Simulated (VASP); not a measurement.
Consider the following.

```
ZrN
1.0
    0.00000     2.29000     2.29000
    2.29000     0.00000     2.29000
    2.29000     2.29000     0.00000
Zr N
1 1
Cartesian
  0.00000   0.00000   0.00000
  2.29000   2.29000   2.29000
```

All values below come from PBE GGA, VASP's PBE PAW potentials (set 64) (plane waves; VASP). Run with 520 eV cut-off, 10×10×10 Γ-centred mesh, first-order Methfessel-Paxton smearing of 0.10 eV, potentials Zr_sv N.

Question: Give the stress tensor in GPa (positive for a compressed cell).

Answer: 
```
2.71  0.00  0.00
0.00  2.71  0.00
0.00  0.00  2.71
```
The pressure is its mean diagonal, 2.71 GPa.

The compound is ZrN in the rock salt structure. The cell was not relaxed at this level. The electron count is odd and the run is not spin-polarised, which forces a metal.
